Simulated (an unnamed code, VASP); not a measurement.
**InS: VASP beside the unnamed code**

Aim: how closely do two programs agree when they are given the same cell, functional and k mesh? The cell is taken from a series of runs on this material, whose earlier steps may have relaxed, scaled, displaced or heated it; both programs get it as it stands.

Main program and level: unnamed code; plane waves, with VASP 6.6.1 beside it; PBEsol.

## 1. Set-up

The cell holds 4 atoms: 2 In and 2 S. Cell: a = 3.844 Å, b = 3.815 Å, c = 33.700 Å, α = 90.0°, β = 90.0°, γ = 120.2°. Vacuum lies along c.

## 2. VASP: zone-centre phonons, PBEsol, pair 1

Second derivatives magnify differences that forces hide, and they need a tight electronic threshold.

Lines of VASP's logs that name or quote its potential files are left out.

Input file INCAR:

```
SYSTEM = InS
PREC = Accurate
ENCUT = 500
EDIFF = 1E-08
NELM = 120
ISMEAR = 0
SIGMA = 0.01
LREAL = .FALSE.
ALGO = Normal
GGA = PS
NBANDS = 25
LORBIT = 11
LWAVE = .FALSE.
LCHARG = .FALSE.
ISIF = 2
IBRION = 8
LASPH = .TRUE.
GGA_COMPAT = .FALSE.
EFERMI = MIDGAP
NELMDL = -8
KPAR = 2
```

Input file POSCAR:

```
InS
1.0
    3.8442011710      0.0000000000      0.0000000000
   -1.9221005855      3.2958841126      0.0000000000
    0.0000000000      0.0000000000     33.7000000000
In S
2 2
Direct
    0.3326865262      0.6653730525      0.3676006855
    0.3326865262      0.6653730525      0.2852183056
    0.6673134737      0.3346269475      0.4031767035
    0.6673134737      0.3346269475      0.2496422876
```

Input file KPOINTS:

```
Automatic mesh
0
Gamma
9 9 1
0 0 0
```

PAW data sets: In_d and S (PBE family, release 64).

Started as:

```sh
> mpirun -np 2 vasp_std
```

Numbers of over 12 decimals in the logs are rounded to 6 here.

Log:

```text
[banner, memory and clock lines left out]
running    2 mpi-ranks, on    1 nodes
 distrk:  each k-point on    1 cores,    2 groups
 distr:  one band on    1 cores,    1 groups

 POSCAR found type information on POSCAR InS
 POSCAR found :  2 types and       4 ions
|                                                                             |
|               ----> ADVICE to this user running VASP <----                  |
|                                                                             |
|     You enforced a specific xc type in the INCAR file but a different       |
|     [... a line on the potential file left out ...]
|     I HOPE YOU KNOW WHAT YOU ARE DOING!                                     |
|                                                                             |

 LDA part: xc-table for (Slater+PW92), standard interpolation
 POSCAR, INCAR and KPOINTS ok, starting setup
 FFT: planning ... GRIDC
 FFT: planning ... GRID_SOFT
 FFT: planning ... GRID
 WAVECAR not read
 entering main loop
       N       E                     dE             d eps       ncg     rms          rms(c)
DAV:   1     0.311654770469E+03    0.31165E+03   -0.14846E+04  1354   0.115E+03
DAV:   2     0.218445692006E+02   -0.28981E+03   -0.28564E+03  1475   0.296E+02
DAV:   3    -0.165789069601E+02   -0.38423E+02   -0.38133E+02  1783   0.131E+02
DAV:   4    -0.174978628375E+02   -0.91896E+00   -0.91762E+00  1528   0.265E+01
DAV:   5    -0.175328409447E+02   -0.34978E-01   -0.34974E-01  1970   0.464E+00
DAV:   6    -0.175337636569E+02   -0.92271E-03   -0.92266E-03  1858   0.641E-01
DAV:   7    -0.175337833249E+02   -0.19668E-04   -0.19668E-04  2003   0.998E-02
DAV:   8    -0.175337840743E+02   -0.74941E-06   -0.74939E-06  1930   0.186E-02    0.934E+00
DAV:   9    -0.168229592409E+02    0.71082E+00   -0.16717E+00  1687   0.213E+01    0.606E+00
DAV:  10    -0.168064824443E+02    0.16477E-01   -0.73717E-01  1903   0.662E+00    0.127E+00
DAV:  11    -0.167933265572E+02    0.13156E-01   -0.10126E-01  1917   0.379E+00    0.125E+00
DAV:  12    -0.167936412861E+02   -0.31473E-03   -0.96027E-03  1432   0.515E-01    0.475E-01
DAV:  13    -0.167934572607E+02    0.18403E-03   -0.16860E-03  1865   0.447E-01    0.280E-01
DAV:  14    -0.167934135905E+02    0.43670E-04   -0.68480E-04  1827   0.225E-01    0.590E-02
[...]
DAV:  25    -0.167936219468E+02   -0.25535E-05   -0.82219E-08  1145   0.112E-03    0.128E-03
DAV:  26    -0.167936227133E+02   -0.76654E-06   -0.11409E-08  1179   0.721E-04    0.463E-04
DAV:  27    -0.167936231668E+02   -0.45346E-06   -0.63619E-09  1080   0.339E-04    0.147E-04
DAV:  28    -0.167936237758E+02   -0.60903E-06   -0.11999E-08  1085   0.324E-04    0.260E-04
DAV:  29    -0.167936238856E+02   -0.10977E-06   -0.64033E-10  1156   0.146E-04    0.214E-04
DAV:  30    -0.167936239434E+02   -0.57802E-07   -0.68005E-11   980   0.100E-04    0.525E-05
DAV:  31    -0.167936239554E+02   -0.12040E-07    0.24699E-10   950   0.632E-05    0.489E-05
DAV:  32    -0.167936239638E+02   -0.83564E-08    0.26260E-10   897   0.402E-05
   1 F= -.16793624E+02 E0= -.16793624E+02  d E =0.000000E+00
 Linear response reoptimize wavefunctions to high precision
DAV:   1    -0.167936239661E+02   -0.23438E-08    0.29092E-10   893   0.476E-05
DAV:   2    -0.167936239661E+02    0.14552E-10    0.29045E-10   787   0.189E-05
 Linear response DOF=           6
 Linear response progress:
  Degree of freedom:   1/  6
       N       E                     dE             d eps       ncg     rms          rms(c)
RMM:   1    -0.230383528317E+00   -0.23038E+00   -0.68003E-02  2935   0.454E+00
RMM:   2    -0.232331481616E+00   -0.19480E-02   -0.19070E-02  3287   0.108E+00    0.116E-01
RMM:   3    -0.232449489324E+00   -0.11801E-03   -0.25532E-03  3729   0.352E-01    0.518E-02
RMM:   4    -0.232346724699E+00    0.10276E-03   -0.23398E-04  3770   0.121E-01    0.347E-02
RMM:   5    -0.232328129089E+00    0.18596E-04   -0.37838E-05  3827   0.461E-02    0.451E-03
RMM:   6    -0.232325135149E+00    0.29939E-05   -0.74269E-06  4033   0.197E-02    0.206E-03
RMM:   7    -0.232327353644E+00   -0.22185E-05   -0.14830E-06  3993   0.715E-03    0.149E-03
RMM:   8    -0.232328416187E+00   -0.10625E-05    0.62402E-07  3961   0.340E-03    0.477E-04
RMM:   9    -0.232327729450E+00    0.68674E-06    0.17076E-06  4092   0.169E-03    0.452E-04
RMM:  10    -0.232327544555E+00    0.18489E-06    0.12700E-06  4086   0.892E-04    0.123E-04
RMM:  11    -0.232327662092E+00   -0.11754E-06    0.52318E-07  4117   0.500E-04    0.145E-04
RMM:  12    -0.232327432469E+00    0.22962E-06   -0.57984E-08  4055   0.281E-04    0.330E-05
RMM:  13    -0.232327533734E+00   -0.10126E-06    0.91333E-09  4120   0.173E-04    0.728E-05
RMM:  14    -0.232327525069E+00    0.86648E-08    0.76931E-08  4362   0.106E-04    0.780E-05
 first order change of Fermi-energy  -0.10258E-04
 force on displaced ion       1 direction 1 :  -5.732  -0.000  -0.000
 Linear response progress:
  Degree of freedom:   2/  6
       N       E                     dE             d eps       ncg     rms          rms(c)
RMM:   1    -0.230030342391E+00   -0.23003E+00   -0.64348E-02  1794   0.454E+00
RMM:   2    -0.232189313560E+00   -0.21590E-02   -0.18749E-02  2013   0.107E+00    0.113E-01
RMM:   3    -0.232301415958E+00   -0.11210E-03   -0.24394E-03  2266   0.344E-01    0.515E-02
[...]
RMM:   6    -0.255245012523E+00    0.32251E-04   -0.16730E-05  2438   0.273E-02    0.762E-03
RMM:   7    -0.255273620238E+00   -0.28608E-04   -0.60888E-06  2224   0.108E-02    0.282E-03
RMM:   8    -0.255275580554E+00   -0.19603E-05   -0.39125E-06  2473   0.544E-03    0.279E-03
RMM:   9    -0.255275933469E+00   -0.35292E-06   -0.70162E-07  2495   0.207E-03    0.335E-03
RMM:  10    -0.255272868145E+00    0.30653E-05   -0.86548E-07  2199   0.114E-03    0.476E-03
RMM:  11    -0.255275908509E+00   -0.30404E-05    0.87838E-07  2106   0.905E-04    0.170E-03
RMM:  12    -0.255280637501E+00   -0.47290E-05   -0.22228E-08  2324   0.105E-03    0.595E-03
RMM:  13    -0.255279053698E+00    0.15838E-05   -0.73455E-07  2269   0.399E-04    0.396E-03
RMM:  14    -0.255277800031E+00    0.12537E-05   -0.32009E-07  2424   0.238E-04    0.257E-03
RMM:  15    -0.255275975740E+00    0.18243E-05   -0.18300E-07  2444   0.279E-04    0.719E-04
RMM:  16    -0.255275292161E+00    0.68358E-06   -0.14988E-07  2386   0.165E-04    0.181E-04
RMM:  17    -0.255275335221E+00   -0.43060E-07    0.74604E-08  2430   0.187E-04    0.226E-04
RMM:  18    -0.255275443485E+00   -0.10826E-06    0.67397E-08  2411   0.115E-04    0.148E-04
RMM:  19    -0.255275545748E+00   -0.10226E-06    0.96699E-08  2290   0.865E-05    0.682E-05
RMM:  20    -0.255275494509E+00    0.51240E-07    0.89865E-09  2439   0.653E-05    0.126E-05
RMM:  21    -0.255275466284E+00    0.28225E-07   -0.86358E-09  2413   0.441E-05    0.317E-05
RMM:  22    -0.255275474345E+00   -0.80611E-08   -0.52934E-09  2483   0.310E-05    0.132E-05
 first order change of Fermi-energy   0.60114E+00
 force on displaced ion       1 direction 3 :   0.000  -0.060 -12.321
 Linear response progress:
  Degree of freedom:   4/  6
       N       E                     dE             d eps       ncg     rms          rms(c)
RMM:   1    -0.106953561976E+00   -0.10695E+00    0.74974E-04  4281   0.191E+00
RMM:   2    -0.101469157097E+00    0.54844E-02   -0.48733E-03  3337   0.672E-01    0.174E-01
RMM:   3    -0.102249634450E+00   -0.78048E-03   -0.14744E-03  3753   0.246E-01    0.612E-02
RMM:   4    -0.102509875491E+00   -0.26024E-03   -0.23937E-04  3694   0.967E-02    0.223E-02
RMM:   5    -0.102602691241E+00   -0.92816E-04   -0.24746E-05  3930   0.321E-02    0.959E-03
RMM:   6    -0.102596474554E+00    0.62167E-05   -0.25416E-06  3964   0.973E-03    0.443E-03
RMM:   7    -0.102599177950E+00   -0.27034E-05   -0.22115E-07  3827   0.358E-03    0.119E-03
RMM:   8    -0.102603932827E+00   -0.47549E-05   -0.22198E-08  4065   0.149E-03    0.489E-04
RMM:   9    -0.102604344773E+00   -0.41195E-06    0.13604E-06  4318   0.481E-04    0.339E-04
RMM:  10    -0.102603497367E+00    0.84741E-06   -0.11648E-07  3877   0.239E-04    0.482E-05
RMM:  11    -0.102603555560E+00   -0.58193E-07   -0.76797E-07  4239   0.106E-04    0.251E-05
RMM:  12    -0.102603579936E+00   -0.24376E-07    0.27916E-08  4241   0.507E-05    0.217E-05
RMM:  13    -0.102603570345E+00    0.95904E-08   -0.38792E-09  3934   0.358E-05    0.114E-05
 first order change of Fermi-energy  -0.10333E-03
 force on displaced ion       3 direction 1 :  -5.958  -0.004   0.001
 Linear response progress:
  Degree of freedom:   5/  6
       N       E                     dE             d eps       ncg     rms          rms(c)
RMM:   1    -0.106779271596E+00   -0.10678E+00   -0.38850E-04  2588   0.190E+00
RMM:   2    -0.101288660208E+00    0.54906E-02   -0.51576E-03  2046   0.676E-01    0.171E-01
RMM:   3    -0.102067491239E+00   -0.77883E-03   -0.14219E-03  2295   0.246E-01    0.602E-02
RMM:   4    -0.102323574661E+00   -0.25608E-03   -0.22304E-04  2262   0.938E-02    0.220E-02
RMM:   5    -0.102421984930E+00   -0.98410E-04   -0.27826E-05  2382   0.325E-02    0.972E-03
RMM:   6    -0.102410957215E+00    0.11028E-04   -0.32021E-06  2402   0.941E-03    0.427E-03
RMM:   7    -0.102414608028E+00   -0.36508E-05   -0.30019E-07  2346   0.338E-03    0.132E-03
RMM:   8    -0.102419338960E+00   -0.47309E-05    0.20241E-08  2455   0.138E-03    0.515E-04
RMM:   9    -0.102419642485E+00   -0.30353E-06    0.77827E-07  2605   0.438E-04    0.349E-04
RMM:  10    -0.102418884049E+00    0.75844E-06    0.90473E-10  2330   0.220E-04    0.154E-04
RMM:  11    -0.102418711073E+00    0.17298E-06   -0.80297E-07  2506   0.111E-04    0.397E-05
RMM:  12    -0.102418691998E+00    0.19074E-07   -0.27126E-07  2515   0.574E-05    0.266E-05
RMM:  13    -0.102418681694E+00    0.10305E-07   -0.12783E-07  2366   0.362E-05    0.166E-05
RMM:  14    -0.102418681304E+00    0.38977E-09   -0.31650E-08  2338   0.299E-05    0.107E-05
 first order change of Fermi-energy   0.16416E-01
 force on displaced ion       3 direction 2 :   0.000  -5.947  -0.056
 Linear response progress:
  Degree of freedom:   6/  6
       N       E                     dE             d eps       ncg     rms          rms(c)
RMM:   1    -0.139560318872E+00   -0.13956E+00    0.27201E-02  2479   0.194E+00
RMM:   2    -0.136328494401E+00    0.32318E-02   -0.40771E-03  2010   0.644E-01    0.210E-01
RMM:   3    -0.136470347766E+00   -0.14185E-03   -0.15055E-03  2342   0.279E-01    0.684E-02
RMM:   4    -0.136505391645E+00   -0.35044E-04   -0.18151E-04  2353   0.821E-02    0.352E-02
RMM:   5    -0.136509961453E+00   -0.45698E-05   -0.72739E-05  2415   0.461E-02    0.128E-02
RMM:   6    -0.136480131287E+00    0.29830E-04   -0.70389E-06  2393   0.158E-02    0.834E-03
RMM:   7    -0.136470442418E+00    0.96889E-05   -0.14639E-07  2344   0.475E-03    0.479E-03
RMM:   8    -0.136477029965E+00   -0.65875E-05   -0.17878E-06  2133   0.323E-03    0.148E-03
RMM:   9    -0.136476070538E+00    0.95943E-06    0.12133E-06  2452   0.183E-03    0.758E-04
RMM:  10    -0.136475326059E+00    0.74448E-06   -0.53434E-07  2487   0.761E-04    0.744E-04
RMM:  11    -0.136475460984E+00   -0.13492E-06   -0.75953E-07  2302   0.368E-04    0.859E-04
RMM:  12    -0.136475043253E+00    0.41773E-06    0.58131E-07  2089   0.302E-04    0.339E-04
RMM:  13    -0.136475010229E+00    0.33023E-07    0.55131E-08  2256   0.248E-04    0.279E-04
RMM:  14    -0.136475406065E+00   -0.39584E-06   -0.27452E-07  2349   0.209E-04    0.296E-04
RMM:  15    -0.136475411571E+00   -0.55054E-08    0.35879E-07  2414   0.248E-04    0.108E-04
RMM:  16    -0.136475415302E+00   -0.37315E-08   -0.11949E-07  2429   0.763E-05    0.119E-04
RMM:  17    -0.136475414618E+00    0.68401E-09   -0.46712E-08  2439   0.492E-05    0.121E-04
 first order change of Fermi-energy  -0.79515E+00
 force on displaced ion       3 direction 3 :   0.000  -0.065  -7.518
 Linear response finished
```

[end of part 1 of 3]

[Lines on the potential files, build, host, timing and source positions are cut from VASP's logs without a mark.]

[Logs are printed without paths, hosts, clocks, repeated set-up lines and the standing remarks that a program may print on its own settings, such as how far it seeks lower states.]

[Hosts, paths, dates, database ids (printed as entryN), source tags and the programs' standing remarks are cut or masked in the printed files.]

[VASP runs that did not converge can be left out without a line of their own.]
